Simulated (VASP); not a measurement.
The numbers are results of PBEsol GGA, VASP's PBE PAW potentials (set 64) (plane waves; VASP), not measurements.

Input for VASP

POSCAR:
```
Ni
1
    0.0000000000     1.7306408223     1.7306408223
    1.7306408223     0.0000000000     1.7306408223
    1.7306408223     1.7306408223     0.0000000000
Ni
1
Direct
  0.0000000000   0.0000000000   0.0000000000
```

**KPOINTS**
```
k-points along high-symmetry lines
15
Line-mode
Reciprocal
  0.000000   0.000000   0.000000 ! GAMMA
  0.500000   0.000000   0.500000 ! X

  0.500000   0.000000   0.500000 ! X
  0.625000   0.250000   0.625000 ! U

  0.375000   0.375000   0.750000 ! K
  0.000000   0.000000   0.000000 ! GAMMA

  0.000000   0.000000   0.000000 ! GAMMA
  0.500000   0.500000   0.500000 ! L

  0.500000   0.500000   0.500000 ! L
  0.500000   0.250000   0.750000 ! W

  0.500000   0.250000   0.750000 ! W
  0.500000   0.000000   0.500000 ! X
```

**INCAR**
```
! general
SYSTEM =Ni
PREC   =Accurate
ENCUT  =520
LREAL  =.FALSE.
LASPH  =.TRUE.
ICHARG =11

! electronic loop
EDIFF  =1E-7
NELM   =100
ALGO   =Normal
LMAXMIX=4

! smearing
ISMEAR =0
SIGMA  =0.05

! functional
GGA    =PS

! spin
ISPIN  =2
MAGMOM =0.6

! output
LWAVE  =.FALSE.
LCHARG =.FALSE.
LORBIT =11
```

POTCAR, in this order: Ni (PBE.64 set). Program: vasp_std. Read from the step before: CHGCAR.

Output of the run:

OUTCAR:
```
 ion  position               nearest neighbor table
   1  0.000  0.000  0.000-
  LATTYP: Found a face centered cubic cell.
 ALAT       =     3.4612816446
 Subroutine PRICEL returns:
 Original cell was already a primitive cell.
 Subroutine GETGRP returns: Found 48 space group operations
The static configuration has the point symmetry O_h .
The dynamic configuration has the point symmetry O_h .
The overall configuration has the point symmetry O_h .
 Subroutine INISYM returns: Found 48 space group operations
   k-points           NKPTS =     90   k-points in BZ     NKDIM =     90   number of bands    NBANDS=      9
   number of dos      NEDOS =    301   number of ions     NIONS =      1
   total plane-waves  NPLWV =   5832
   dimension x,y,z NGX =    18 NGY =   18 NGZ =   18
   dimension x,y,z NGXF=    36 NGYF=   36 NGZF=   36
   ions per type =               1
   PREC   = accura    normal or accurate (medium, high low for compatibility)
   ISTART =      0    job   : 0-new  1-cont  2-samecut
   ICHARG =     11    charge: 1-file 2-atom 10-const
   ISPIN  =      2    spin polarized calculation?
   LNONCOLLINEAR =      F non collinear calculations
   LSORBIT =      F    spin-orbit coupling
   INIWAV =      1    electr: 0-lowe 1-rand  2-diag
   ENCUT  =  520.0 eV  38.22 Ry    6.18 a.u.   4.55  4.55  4.55*2*pi/ulx,y,z
...
```

File OSZICAR:
```
       N       E                     dE             d eps       ncg     rms          rms(c)
DAV:   1     0.232127986718E+02    0.23213E+02   -0.49580E+03  3288   0.148E+03
DAV:   2    -0.607209938762E+01   -0.29285E+02   -0.28113E+02  3323   0.170E+02
DAV:   3    -0.652365289456E+01   -0.45155E+00   -0.45080E+00  4005   0.274E+01
DAV:   4    -0.652714133701E+01   -0.34884E-02   -0.34879E-02  3873   0.197E+00
DAV:   5    -0.652722195752E+01   -0.80621E-04   -0.80616E-04  4022   0.242E-01
DAV:   6    -0.652722477530E+01   -0.28178E-05   -0.28177E-05  4137   0.366E-02
DAV:   7    -0.652722484880E+01   -0.73509E-07   -0.73983E-07  3665   0.452E-03
   1 F= -.65272248E+01 E0= -.65255563E+01  d E =-.333700E-02  mag=     0.6020
```

OUTCAR:
```



 magnetization (x)

# of ion       s       p       d       tot
------------------------------------------
    1       -0.005  -0.018   0.827   0.804
```
(Selected blocks of OUTCAR.)

File OUTCAR:
```
 val. band max:        9.9509543405   @ k =   0.3929   0.0000   0.3929

 cond. band min:       9.9586371745   @ k =   0.4286   0.4286   0.4286



 spin component 1

 k-point     1 :       0.0000    0.0000    0.0000
  band No.  band energies     occupation
      1       0.4873      1.00000
      2       7.3447      1.00000
      3       7.3447      1.00000
      4       7.3447      1.00000
      5       8.6031      1.00000
      6       8.6031      1.00000
      7      33.9941      0.00000
      8      38.2159      0.00000
      9      38.2159      0.00000

 k-point     2 :       0.0357    0.0000    0.0357
  band No.  band energies     occupation
      1       0.5565      1.00000
      2       7.3185      1.00000
      3       7.3647      1.00000
      4       7.3647      1.00000
      5       8.5789      1.00000
      6       8.6124      1.00000
      7      33.8551      0.00000
      8      37.5980      0.00000
      9      37.6112      0.00000

 k-point     3 :       0.0714    0.0000    0.0714
  band No.  band energies     occupation
      1       0.7626      1.00000
      2       7.2417      1.00000
      3       7.4246      1.00000
      4       7.4246      1.00000
      5       8.5084      1.00000
      6       8.6399      1.00000
      7      33.4954      0.00000
      8      36.3666      0.00000
      9      36.3668      0.00000

 k-point     4 :       0.1071    0.0000    0.1071
  band No.  band energies     occupation
      1       1.1010      1.00000
      2       7.1190      1.00000
      3       7.5231      1.00000
      4       7.5231      1.00000
      5       8.3981      1.00000
      6       8.6843      1.00000
      7      33.0255      0.00000
      8      34.9940      0.00000
      9      34.9940      0.00000

 k-point     5 :       0.1429    0.0000    0.1429
  band No.  band energies     occupation
      1       1.5625      1.00000
      2       6.9582      1.00000
...
```

The density is held fixed in this step, so its total energy and stress have no physical meaning. The site moment of 0.804 is summed over the k-points of the band path, not a uniform mesh, so it isn't the moment of Ni either; the fixed density holds 0.602 μB per cell. Ni is a metal: the printed band maximum and minimum are only the levels next to the Fermi level on this path, not the edges of a gap.

The compound is Ni in the fcc structure. It was relaxed first.
